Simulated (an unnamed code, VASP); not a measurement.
# OsCl2 (1T OsCl2 monolayer): VASP beside the unnamed code, part 2 of 2

One calculation is typed for both programs; each brings its own data sets. How far apart do they land? Of the first pair: The structure shown is the start of the unnamed-code relaxation below; VASP solves that cell, so the two are compared at the walk's first step.

VASP 6.6.1 and the unnamed code.

So far: The structure; the unnamed code: relaxation, PBE.

**3. VASP: single point, PBE, start cell, pair 1**

Level of this step: VASP Kohn-Sham DFT of a periodic cell, PBE, VASP PAW PBE potentials, recommended, spin-polarised from a ferromagnetic start (one magnetic atom a cell); plane waves and PAW (Os, Cl) (VASP).

The same cell, functional, mesh and smearing now go to VASP, with its own data sets.

Lines of VASP's logs that name or quote its potential files are left out.

File INCAR:

```
ALGO = Normal
EDIFF = 1E-6
ENCUT = 520
GGA = PE
ISIF = 2
ISMEAR = -1
ISPIN = 2
LASPH = T
LCHARG = T
LELF = T
LMAXMIX = 4
LORBIT = 11
LREAL = F
LVHAR = T
LWAVE = F
MAGMOM = 2 0 0
NBANDS = 22
NELM = 150
PREC = Accurate
SIGMA = 0.05
```

File POSCAR:

```
OsCl2
1.0
    3.3751200000      0.0000000000      0.0000000000
   -1.6875600000      2.9229400000      0.0000000000
    0.0000000000      0.0000000000     15.8400000000
Os Cl
1 2
Direct
    0.0000000000      0.0000000000      0.5000000000
    0.3333333300      0.6666666700      0.5896111500
    0.6666666700      0.3333333300      0.4103888500
```

File KPOINTS:

```
k-points
0
Gamma
  6 6 1
```

PAW data sets: Os and Cl (PBE family, release 64).

The run is started by

```bash
> mpirun -np 1 vasp_std > vasp.out
```

Numbers of over 12 decimals in the logs are rounded to 6 here.

The program printed:

```text
[banner, memory and clock lines left out]
POSCAR found type information on POSCAR OsCl
 POSCAR found :  2 types and       3 ions
 LDA part: xc-table for (Slater+PW92), standard interpolation
 POSCAR, INCAR and KPOINTS ok, starting setup
 FFT: planning ... GRIDC
 FFT: planning ... GRID_SOFT
 FFT: planning ... GRID
 WAVECAR not read
 entering main loop
N       E                     dE             d eps       ncg     rms          rms(c)
DAV:   1     0.170470572246E+03    0.17047E+03   -0.84012E+03   616   0.791E+02
DAV:   2     0.557316694488E+01   -0.16490E+03   -0.15278E+03   806   0.205E+02
DAV:   3    -0.133382618684E+02   -0.18911E+02   -0.18699E+02   788   0.681E+01
DAV:   4    -0.136657159511E+02   -0.32745E+00   -0.32669E+00   768   0.107E+01
DAV:   5    -0.136732229736E+02   -0.75070E-02   -0.75052E-02   852   0.156E+00    0.224E+01
DAV:   6    -0.133483405121E+02    0.32488E+00   -0.78445E-01   708   0.423E+00    0.119E+01
DAV:   7    -0.121015725695E+02    0.12468E+01   -0.12614E+00   728   0.642E+00    0.548E+00
DAV:   8    -0.123462097591E+02   -0.24464E+00   -0.14338E-01   794   0.192E+00    0.146E+00
DAV:   9    -0.129782692223E+02   -0.63206E+00   -0.23071E-01   690   0.232E+00    0.836E-01
DAV:  10    -0.133256859601E+02   -0.34742E+00   -0.95644E-02   756   0.131E+00    0.592E-01
DAV:  11    -0.136607430559E+02   -0.33506E+00   -0.11518E-01   670   0.125E+00    0.375E-01
DAV:  12    -0.137773687671E+02   -0.11663E+00   -0.28230E-02   686   0.603E-01    0.235E-01
DAV:  13    -0.138294992629E+02   -0.52130E-01   -0.14512E-02   734   0.388E-01    0.103E-01
DAV:  14    -0.138318517839E+02   -0.23525E-02   -0.83269E-04   704   0.135E-01    0.626E-02
[...]
DAV:  18    -0.138337043243E+02   -0.50134E-03   -0.90843E-05   686   0.242E-02    0.559E-03
DAV:  19    -0.138337815122E+02   -0.77188E-04   -0.62080E-06   726   0.896E-03    0.275E-03
DAV:  20    -0.138338205388E+02   -0.39027E-04   -0.36930E-06   636   0.596E-03    0.192E-03
DAV:  21    -0.138338312813E+02   -0.10742E-04   -0.27187E-06   612   0.501E-03    0.885E-04
DAV:  22    -0.138338543658E+02   -0.23085E-04   -0.15139E-06   592   0.340E-03    0.918E-04
DAV:  23    -0.138338613308E+02   -0.69650E-05   -0.45591E-07   630   0.199E-03    0.554E-04
DAV:  24    -0.138338648058E+02   -0.34749E-05   -0.52891E-07   618   0.158E-03    0.392E-04
DAV:  25    -0.138338649090E+02   -0.10327E-06   -0.39183E-08   620   0.686E-04
   1 F= -.13833865E+02 E0= -.13833632E+02  d E =-.466620E-03  mag=     0.0000
```

From OUTCAR (step 3):

```text
 ion  position               nearest neighbor table
   1  0.000  0.000  0.500-   2 2.41   3 2.41   3 2.41   2 2.41   3 2.41   2 2.41
   2  0.333  0.667  0.590-   1 2.41   1 2.41   1 2.41
   3  0.667  0.333  0.410-   1 2.41   1 2.41   1 2.41

The overall configuration has the point symmetry D_3d.

----------------------------------------------------------------------------------------

  volume of cell :     156.2659

  direct lattice vectors                    reciprocal lattice vectors
     3.375120000  0.000000000  0.000000000     0.296285762  0.171060644  0.000000000
    -1.687560000  2.922940000  0.000000000     0.000000000  0.342121289  0.000000000
     0.000000000  0.000000000 15.840000000     0.000000000  0.000000000  0.063131313

 Following reciprocal coordinates:
            Coordinates               Weight
  0.000000  0.000000  0.000000      1.000000
  0.166667 -0.000000  0.000000      6.000000
  0.333333  0.000000  0.000000      6.000000
  0.500000 -0.000000  0.000000      3.000000
  0.166667  0.166667  0.000000      6.000000
  0.333333  0.166667  0.000000     12.000000
  0.333333  0.333333  0.000000      2.000000
   k-points           NKPTS =      7   k-points in BZ     NKDIM =      7   number of bands    NBANDS=     22
   number of dos      NEDOS =    301   number of ions     NIONS =      3
   total plane-waves  NPLWV =  94080
   dimension x,y,z NGX =    28 NGY =   28 NGZ =  120
   dimension x,y,z NGXF=    56 NGYF=   56 NGZF=  240
   ions per type =               1   2
[...]
10      -0.7354      1.00000
     11      -0.1832      0.99970
     12       0.9043      0.00000
     13       1.9248      0.00000
     14       4.1269      0.00000
     15       5.2399      0.00000
     16       6.0538      0.00000
     17       6.6254      0.00000
     18       7.5922      0.00000
     19       7.7928      0.00000
     20       8.0762      0.00000
     21       8.2407      0.00000
     22       9.0015      0.00000

 k-point     7 :       0.3333    0.3333    0.0000
  band No.  band energies     occupation
      1     -17.7273      1.00000
      2     -17.7273      1.00000
      3      -7.9865      1.00000
      4      -7.6233      1.00000
      5      -7.6233      1.00000
      6      -6.4186      1.00000
      7      -6.4186      1.00000
      8      -6.3519      1.00000
      9      -1.1485      1.00000
     10      -0.7246      1.00000
     11      -0.7246      1.00000
     12       1.3570      0.00000
     13       1.3570      0.00000
     14       4.5613      0.00000
     15       6.7242      0.00000
     16       6.7242      0.00000
     17       7.1717      0.00000
     18       7.8966      0.00000
     19       8.1874      0.00000
     20       8.1874      0.00000
     21       8.9641      0.00000
     22       8.9641      0.00000
 Fermi energy:         0.2229340626

 spin component 2

 k-point     1 :       0.0000    0.0000    0.0000
  band No.  band energies     occupation
      1     -18.8956      1.00000
      2     -17.9789      1.00000
      3      -8.3642      1.00000
      4      -6.7234      1.00000
      5      -6.7234      1.00000
      6      -5.4534      1.00000
      7      -4.5003      1.00000
      8      -4.5003      1.00000
      9      -1.9563      1.00000
     10      -1.9563      1.00000
     11      -1.6756      1.00000
     12       0.9241      0.00000
     13       0.9241      0.00000
     14       2.1431      0.00000
     15       3.2727      0.00000
     16       3.6744      0.00000
     17       4.1700      0.00000
     18       5.2691      0.00000
     19       6.2951      0.00000
     20       8.2175      0.00000
     21       8.2175      0.00000
     22       8.8010      0.00000

 k-point     2 :       0.1667   -0.0000    0.0000
  band No.  band energies     occupation
      1     -18.6508      1.00000
      2     -17.9416      1.00000
      3      -8.0335      1.00000
      4      -7.2670      1.00000
      5      -6.6553      1.00000
      6      -5.8810      1.00000
      7      -5.1314      1.00000
      8      -4.9683      1.00000
      9      -2.1194      1.00000
     10      -1.3445      1.00000
     11      -1.1464      1.00000
     12       0.5515      0.00140
     13       0.8949      0.00000
     14       3.0406      0.00000
     15       3.8173      0.00000
     16       4.2192      0.00000
     17       5.4209      0.00000
     18       5.5537      0.00000
     19       6.7339      0.00000
     20       7.4564      0.00000
     21       8.7262      0.00000
     22       9.1283      0.00000

 k-point     3 :       0.3333    0.0000    0.0000
  band No.  band energies     occupation
      1     -18.1340      1.00000
      2     -17.8363      1.00000
      3      -8.1809      1.00000
      4      -7.5689      1.00000
      5      -6.8801      1.00000
      6      -6.6792      1.00000
      7      -5.5476      1.00000
      8      -5.3843      1.00000
      9      -2.6023      1.00000
     10      -0.5768      1.00000
     11      -0.4385      1.00000
     12       1.0981      0.00000
     13       1.2778      0.00000
     14       3.9691      0.00000
     15       4.4793      0.00000
     16       5.0482      0.00000
     17       5.7028      0.00000
     18       6.4742      0.00000
     19       7.6295      0.00000
     20       8.6661      0.00000
     21       9.0599      0.00000
     22       9.1487      0.00000

 k-point     4 :       0.5000   -0.0000    0.0000
  band No.  band energies     occupation
      1     -17.9485      1.00000
      2     -17.6708      1.00000
      3      -8.8906      1.00000
      4      -7.4229      1.00000
      5      -6.8036      1.00000
      6      -6.7798      1.00000
      7      -5.8204      1.00000
      8      -5.4316      1.00000
      9      -2.8275      1.00000
     10      -0.2758      0.99995
     11      -0.0805      0.99769
     12       1.2946      0.00000
     13       2.1794      0.00000
     14       3.3636      0.00000
     15       4.1123      0.00000
     16       6.1139      0.00000
     17       6.9926      0.00000
     18       7.2714      0.00000
     19       7.6813      0.00000
     20       8.1769      0.00000
     21       8.5081      0.00000
     22       8.6537      0.00000

 k-point     5 :       0.1667    0.1667    0.0000
  band No.  band energies     occupation
      1     -18.2556      1.00000
      2     -17.8806      1.00000
      3      -7.7328      1.00000
      4      -7.5513      1.00000
      5      -7.0688      1.00000
      6      -6.3808      1.00000
      7      -5.9535      1.00000
      8      -5.2488      1.00000
      9      -1.7649      1.00000
     10      -1.4948      1.00000
     11      -0.3532      0.99999
     12       0.6167      0.00038
     13       1.1320      0.00000
     14       4.2236      0.00000
     15       4.6841      0.00000
     16       4.7267      0.00000
     17       5.9120      0.00000
     18       6.8614      0.00000
     19       7.0540      0.00000
     20       7.5919      0.00000
     21       8.4908      0.00000
     22       8.9388      0.00000

------------------------ aborting loop because EDIFF is reached ----------------------------------------

  FORCE on cell =-STRESS in cart. coord.  units (eV):
  Direction    XX          YY          ZZ          XY          YZ          ZX
  --------------------------------------------------------------------------------------
  augment   -21.47542   -21.47544   -22.38246    -0.00002     0.00000    -0.00000
  -------------------------------------------------------------------------------------
  Total        3.5038772      3.5038780     -1.9851798      0.0000000      0.0000000      0.0000000
  in kB       35.9248668     35.9248751    -20.3538294      0.0000000      0.0000000      0.0000000
  external PRESSURE =      17.1653042 kB  Pullay stress =       0.0000000 kB

 VOLUME and BASIS-vectors are now :
 -----------------------------------------------------------------------------
  energy-cutoff  :      520.00
  volume of cell :      156.27
      direct lattice vectors                 reciprocal lattice vectors
     3.375120000  0.000000000  0.000000000     0.296285762  0.171060644  0.000000000
    -1.687560000  2.922940000  0.000000000     0.000000000  0.342121289  0.000000000
     0.000000000  0.000000000 15.840000000     0.000000000  0.000000000  0.063131313

 POSITION                                       TOTAL-FORCE (eV/Angst)
 -----------------------------------------------------------------------------------
      0.00000      0.00000      7.92000        -0.000000      0.000000      0.000000
     -0.00000      1.94863      9.33944         0.000000      0.000000     -0.686278
      1.68756      0.97431      6.50056        -0.000000     -0.000000      0.686278
 -----------------------------------------------------------------------------------
    total drift:                               -0.000000     -0.000000      0.000000

  FREE ENERGIE OF THE ION-ELECTRON SYSTEM (eV)
  ---------------------------------------------------
  free  energy   TOTEN  =       -13.8338649090 eV

  energy  without entropy=      -13.8333982887  energy(sigma->0) =      -13.83363160

 total charge
# of ion       s       p       d       tot
------------------------------------------
    1        0.441   0.459   6.255   7.155
    2        1.596   3.475   0.000   5.071
    3        1.596   3.475   0.000   5.071
--------------------------------------------------
tot          3.633   7.409   6.255  17.297

 magnetization (x)
# of ion       s       p       d       tot
------------------------------------------
    1       -0.000  -0.000  -0.000  -0.000
    2       -0.000  -0.000   0.000  -0.000
    3       -0.000  -0.000   0.000  -0.000
--------------------------------------------------
tot         -0.000  -0.000  -0.000  -0.000

[... 2 further parts left out ...]
```

**4. Side by side**

Known differences besides the potentials themselves: the data sets hold 30 valence electrons in the unnamed code (on its default PAW (the set named soft_2) files) and 22 in VASP; the cutoff is 420 eV in the unnamed code and 520 eV in VASP. Total energies have different zeros and are not compared.

Forces (eV/Å; atoms numbered as in POSCAR):

```
atom       unnamed x, y, z          VASP x, y, z
 Os1   0.000, 0.000, 0.000   0.000, 0.000, 0.000
 Cl2  0.000, 0.000, -0.763  0.000, 0.000, -0.686
 Cl3   0.000, 0.000, 0.763   0.000, 0.000, 0.686
```

The forces differ by 36 meV/Å r.m.s., which is 11.1 % of the r.m.s. force of 0.324 eV/Å (both taken over all components). Moments aren't recorded for both runs of this pair, so they may hold unlike magnetic states. Where the cell holds vacuum, a pressure given here is an average over it and none of the material.

**5. The unnamed code: relaxation, PBE**

This run makes the geometry at which the two programs are then compared.

The structure compared here is the end of the unnamed-code relaxation.

This is the run of step 2 again, met here at its other cell.

**6. VASP: single point, PBE, cell relaxed in part, pair 2**

The same cell, functional, mesh and smearing now go to VASP, with its own data sets.

File INCAR:

```
SYSTEM = OsCl2
ALGO = Normal ; EDIFF = 1E-7
ENCUT = 520 ; GGA = PE
ISIF = 2 ; ISMEAR = -1
ISPIN = 2 ; LASPH = .True.
LCHARG = .False. ; LMAXMIX = 4
LORBIT = 11 ; LREAL = .False.
LWAVE = .False. ; MAGMOM = 2 0 0
NBANDS = 22 ; NELM = 150
PREC = Accurate ; SIGMA = 0.05
```

File POSCAR:

```
OsCl2
1.0
    3.6515644682      0.0000000000      0.0000000000
   -1.8257822341      3.1623475930      0.0000000000
    0.0000000000      0.0000000000     15.8400000000
Os Cl
1 2
Direct
    0.0000000000      0.0000000000      0.5000000000
    0.3333333333      0.6666666667      0.5735253881
    0.6666666667      0.3333333333      0.4264746119
```

File KPOINTS:

```
k-points
0
Gamma
  6 6 1
  0 0 0
```

The run is started by

```bash
> mpirun -np 1 vasp_std > vasp.out
```

The program printed:

```text
[... set-up lines as in an earlier step ...]
 entering main loop
N       E                     dE             d eps       ncg     rms          rms(c)
DAV:   1     0.174301779509E+03    0.17430E+03   -0.79484E+03   616   0.769E+02
DAV:   2     0.780582524241E+01   -0.16650E+03   -0.15307E+03   830   0.196E+02
DAV:   3    -0.137642901960E+02   -0.21570E+02   -0.21347E+02   808   0.718E+01
DAV:   4    -0.141373016687E+02   -0.37301E+00   -0.37270E+00   768   0.114E+01
[...]
DAV:  22    -0.143588047046E+02   -0.48950E-05   -0.27993E-07   724   0.295E-03    0.487E-04
DAV:  23    -0.143588088998E+02   -0.41952E-05   -0.71298E-07   702   0.318E-03    0.331E-04
DAV:  24    -0.143588088455E+02    0.54288E-07   -0.33466E-08   698   0.138E-03
   1 F= -.14358809E+02 E0= -.14358809E+02  d E =-.199393E-06  mag=     0.0000
```

OUTCAR, selected parts (step 6):

```text
 POSITION                                       TOTAL-FORCE (eV/Angst)
 -----------------------------------------------------------------------------------
      0.00000      0.00000      7.92000        -0.000000      0.000000      0.000000
     -0.00000      2.10823      9.08464         0.000000      0.000000      0.056801
      1.82578      1.05412      6.75536        -0.000000      0.000000     -0.056801
 -----------------------------------------------------------------------------------
    total drift:                               -0.000000      0.000000      0.000000

  FREE ENERGIE OF THE ION-ELECTRON SYSTEM (eV)
  ---------------------------------------------------
  free  energy   TOTEN  =       -14.3588088455 eV

  energy  without entropy=      -14.3588086461  energy(sigma->0) =      -14.35880875

[... 1 part as in an earlier step ...]
```

**7. Differences**

What differs besides the data sets and the points named for the pairs above, as far as they apply: the data sets hold 30 valence electrons in the unnamed code (on its default PAW (the set named soft_2) files) and 22 in VASP; the unnamed code's pressure holds a Pulay correction, VASP's none. Total energies have different zeros and are not compared.

Both answers:

```
      quantity  unnamed  VASP  difference
pressure (GPa)    0.02  0.15       -0.14
```

Forces (eV/Å; atoms numbered as in POSCAR):

```
atom       unnamed x, y, z          VASP x, y, z
 Os1   0.000, 0.000, 0.000   0.000, 0.000, 0.000
 Cl2  0.000, 0.000, -0.005   0.000, 0.000, 0.057
 Cl3   0.000, 0.000, 0.005  0.000, 0.000, -0.057
```

The forces differ by 29 meV/Å r.m.s., where the r.m.s. force is 0.002 eV/Å in the unnamed code and 0.027 eV/Å in VASP: the atoms lie near their places of rest in the unnamed code, so a percentage would say little (all taken over all components). Where the cell holds vacuum, a pressure given here is an average over it and none of the material.

**8. Outcome**

```
r.m.s. force difference (single point, PBE, start cell, pair 1)           : 11 % of the r.m.s. force
r.m.s. force difference (single point, PBE, cell relaxed in part, pair 2) : 29 meV/Å
```

In words: The r.m.s. force difference is 11 % of the r.m.s. force (single point, PBE, start cell, pair 1), beyond the 3 % picked in this series as the mark of a large difference. The data sets hold unlike numbers of valence electrons (30 in the unnamed code and 22 in VASP), so part of the differences may come from the potentials. What causes the difference of the single point, PBE, start cell, pair 1 pair stays open here. What causes the difference of the single point, PBE, cell relaxed in part, pair 2 pair stays open here. How closely two codes agree says nothing of how well the functional describes the real material.

[Lines on the potential files, build, host, timing and source positions are cut from VASP's logs without a mark.]

[Logs are printed without paths, hosts, clocks, repeated set-up lines and the standing remarks that a program may print on its own settings, such as how far it seeks lower states.]

[Hosts, paths, dates, database ids (printed as entryN), source tags and the programs' standing remarks are cut or masked in the printed files.]

[VASP runs that did not converge can be left out without a line of their own.]
